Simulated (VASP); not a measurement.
Computed with AM05 GGA, VASP's PBE PAW potentials (set 64) (plane waves; VASP).

VASP ran on this input.

File KPOINTS:
```
Automatic
0
G
 6 6 6
0 0 0
```

**INCAR**
```
SYSTEM  =  CdTe
PREC  =  Accurate; ENCUT  =  520; LREAL  =  F
LASPH  =  T
EDIFF  =  1E-6; NELM  =  100; ALGO  =  Normal
LMAXMIX  =  4
ISMEAR  =  0; SIGMA  =  0.05
GGA  =  AM
IBRION  =  2; NSW  =  60; ISIF  =  3
EDIFFG  =  -0.01
LWAVE  =  F; LCHARG  =  F
```

POSCAR:
```
CdTe
1.0
  0.0000000000   3.2634476307   3.2634476307
  3.2634476307   0.0000000000   3.2634476307
  3.2634476307   3.2634476307   0.0000000000
Cd Te
1 1
Cartesian
  0.0000000000   0.0000000000   0.0000000000
  1.6317238153   1.6317238153   1.6317238153
```

POTCAR, in this order: Cd Te (PBE.64 set). Program: vasp_std.

Output of the run:

### OUTCAR
```
 ion  position               nearest neighbor table
   1  0.000  0.000  0.000-   2 2.83   2 2.83   2 2.83   2 2.83
   2  0.250  0.250  0.250-   1 2.83   1 2.83   1 2.83   1 2.83
  LATTYP: Found a face centered cubic cell.
 ALAT       =     6.5268952614
 Subroutine PRICEL returns:
 Original cell was already a primitive cell.
 Subroutine GETGRP returns: Found 24 space group operations
The static configuration has the point symmetry T_d .
The dynamic configuration has the point symmetry T_d .
 Subroutine INISYM returns: Found 24 space group operations
 Subroutine IBZKPT returns following result:
 Found     16 irreducible k-points:

 Following reciprocal coordinates:
            Coordinates               Weight
  0.000000  0.000000  0.000000      1.000000
  0.166667  0.000000  0.000000      8.000000
  0.333333  0.000000  0.000000      8.000000
  0.500000  0.000000  0.000000      4.000000
  0.166667  0.166667  0.000000      6.000000
  0.333333  0.166667  0.000000     24.000000
  0.500000  0.166667  0.000000     24.000000
 -0.333333  0.166667  0.000000     24.000000
 -0.166667  0.166667  0.000000     12.000000
  0.333333  0.333333  0.000000      6.000000
  0.500000  0.333333  0.000000     24.000000
 -0.333333  0.333333  0.000000     12.000000
  0.500000  0.500000  0.000000      3.000000
  0.500000  0.333333  0.166667     24.000000
 -0.333333  0.333333  0.166667     24.000000
 -0.333333  0.500000  0.166667     12.000000
   k-points           NKPTS =     16   k-points in BZ     NKDIM =     16   number of bands    NBANDS=     13
   number of dos      NEDOS =    301   number of ions     NIONS =      2
   total plane-waves  NPLWV =  46656
   dimension x,y,z NGX =    36 NGY =   36 NGZ =   36
   dimension x,y,z NGXF=    72 NGYF=   72 NGZF=   72
   ions per type =               1   1
   PREC   = accura    normal or accurate (medium, high low for compatibility)
   ISTART =      0    job   : 0-new  1-cont  2-samecut
   ICHARG =      2    charge: 1-file 2-atom 10-const
   ISPIN  =      1    spin polarized calculation?
   LNONCOLLINEAR =      F non collinear calculations
   LSORBIT =      F    spin-orbit coupling
   INIWAV =      1    electr: 0-lowe 1-rand  2-diag
   ENCUT  =  520.0 eV  38.22 Ry    6.18 a.u.   8.58  8.58  8.58*2*pi/ulx,y,z
   NELM   =    100;   NELMIN=  2; NELMDL= -5     # of ELM steps
   EDIFF  = 0.1E-05   stopping-criterion for ELM
   LREAL  =      F    real-space projection
   NLSPLINE    = F    spline interpolate recip. space projectors
   LMAXMIX     =    4 max onsite mixed and CHGCAR
   VOSKOWN=      0    Vosko Wilk Nusair interpolation
   EDIFFG = -.1E-01   stopping-criterion for IOM
   NSW    =     60    number of steps for IOM
   NBLOCK =      1;   KBLOCK =     60    inner block; outer block
   IBRION =      2    ionic relax: 0-MD 1-quasi-New 2-CG
   NFREE  =      1    steps in history (QN), initial steepest desc. (CG)
   ISIF   =      3    stress and relaxation
   ISYM   =      2    0-nonsym 1-usesym 2-fastsym
   TEIN   =    0.0    initial temperature
   TEBEG  =    0.0;   TEEND  =   0.0 temperature during run
   SMASS  =  -3.00    Nose mass-parameter (am)
   PSTRESS=    0.0 pullay stress
   NELECT =      18.0000    total number of electrons
   EFERMI =   0.00;   METHOD = LEGACY
   ISMEAR =     0;   SIGMA  =   0.05  broadening in eV -4-tet -1-fermi 0-gaus
   IALGO  =     38    algorithm
   LDIAG  =      T    sub-space diagonalisation (order eigenvalues)
   IMIX   =      4    mixing-type and parameters
     AMIX     =   0.40;   BMIX     =  1.00
     AMIX_MAG =   1.60;   BMIX_MAG =  1.00
     AMIN     =   0.10
   GGA     = AM    functional components
   VOSKOWN =     0    Vosko Wilk Nusair interpolation
   LHFCALC =     F    Hartree Fock is set to
...
```

### OSZICAR
```
       N       E                     dE             d eps       ncg     rms          rms(c)
DAV:   1     0.104009654929E+03    0.10401E+03   -0.82476E+03   416   0.118E+03
DAV:   2    -0.103719744840E+01   -0.10505E+03   -0.99152E+02   456   0.277E+02
DAV:   3    -0.519935647114E+01   -0.41622E+01   -0.41526E+01   511   0.578E+01
DAV:   4    -0.523928333598E+01   -0.39927E-01   -0.39922E-01   566   0.504E+00
DAV:   5    -0.523945503757E+01   -0.17170E-03   -0.17170E-03   501   0.289E-01    0.546E+00
DAV:   6    -0.500246890715E+01    0.23699E+00   -0.52015E-01   466   0.964E+00    0.448E+00
DAV:   7    -0.498554064891E+01    0.16928E-01   -0.12103E-01   466   0.256E+00    0.176E+00
DAV:   8    -0.498588404448E+01   -0.34340E-03   -0.10610E-02   426   0.140E+00    0.542E-01
DAV:   9    -0.498628114597E+01   -0.39710E-03   -0.10543E-03   471   0.357E-01    0.120E-01
DAV:  10    -0.498640395054E+01   -0.12280E-03   -0.16700E-04   456   0.129E-01    0.526E-02
DAV:  11    -0.498647975422E+01   -0.75804E-04   -0.15175E-04   431   0.767E-02    0.418E-02
DAV:  12    -0.498647739211E+01    0.23621E-05   -0.46516E-06   486   0.182E-02    0.225E-02
DAV:  13    -0.498647737907E+01    0.13046E-07   -0.78091E-07   333   0.551E-03
   1 F= -.49864774E+01 E0= -.49864774E+01  d E =-.498648E+01
```

OUTCAR:
```
------------------------ aborting loop because EDIFF is reached ----------------------------------------
  FORCE on cell =-STRESS in cart. coord.  units (eV):
  Direction    XX          YY          ZZ          XY          YZ          ZX
  --------------------------------------------------------------------------------------
  Total        0.0025319      0.0025319      0.0025319      0.0000000     -0.0000000      0.0000000
  in kB        0.0583576      0.0583576      0.0583576      0.0000000     -0.0000000      0.0000000
  external PRESSURE =       0.0583576 kB  Pullay stress =       0.0000000 kB
  volume of cell :       69.51
      direct lattice vectors                 reciprocal lattice vectors
     0.000000000  3.263447631  3.263447631    -0.153212203  0.153212203  0.153212203
     3.263447631  0.000000000  3.263447631     0.153212203 -0.153212203  0.153212203
     3.263447631  3.263447631  0.000000000     0.153212203  0.153212203 -0.153212203
  FREE ENERGIE OF THE ION-ELECTRON SYSTEM (eV)
  ---------------------------------------------------
  free  energy   TOTEN  =        -4.9864773791 eV

  energy  without entropy=       -4.9864773791  energy(sigma->0) =       -4.98647738

 reached required accuracy - stopping structural energy minimisation
```
(Selected blocks of OUTCAR.)

**OUTCAR**
```
 val. band max:        2.0976738968   @ k =   0.0000   0.0000   0.0000

 cond. band min:       2.7753139374   @ k =   0.0000   0.0000   0.0000


 Fermi energy:         2.3198949664

 k-point     1 :       0.0000    0.0000    0.0000
  band No.  band energies     occupation
      1      -8.9783      2.00000
      2      -6.1075      2.00000
      3      -6.1075      2.00000
      4      -6.1075      2.00000
      5      -5.8614      2.00000
      6      -5.8614      2.00000
      7       2.0977      2.00000
      8       2.0977      2.00000
      9       2.0977      2.00000
     10       2.7753      0.00000
     11       6.6967      0.00000
     12       6.6967      0.00000
     13       6.6967      0.00000

 k-point     2 :       0.1667    0.0000    0.0000
  band No.  band energies     occupation
      1      -8.8836      2.00000
      2      -6.0899      2.00000
      3      -6.0899      2.00000
      4      -6.0261      2.00000
      5      -5.8624      2.00000
      6      -5.8624      2.00000
      7       0.3760      2.00000
      8       1.8783      2.00000
      9       1.8783      2.00000
     10       3.8827      0.00000
     11       6.8225      0.00000
     12       7.0269      0.00000
     13       7.0269      0.00000

 k-point     3 :       0.3333    0.0000    0.0000
  band No.  band energies     occupation
      1      -8.6941      2.00000
      2      -6.0595      2.00000
      3      -6.0595      2.00000
      4      -5.8585      2.00000
      5      -5.8585      2.00000
      6      -5.7587      2.00000
      7      -1.4118      2.00000
      8       1.5099      2.00000
      9       1.5099      2.00000
     10       3.9802      0.00000
     11       7.3206      0.00000
     12       7.3206      0.00000
     13       8.3362      0.00000

 k-point     4 :       0.5000    0.0000    0.0000
  band No.  band energies     occupation
      1      -8.6013      2.00000
      2      -6.0477      2.00000
      3      -6.0477      2.00000
...
```

Unless said otherwise, spin-orbit coupling is left out, though it shifts the bands of the heavy elements here.

The compound is CdTe in the zinc blende structure. It was relaxed first. The start is the result of an earlier pass.
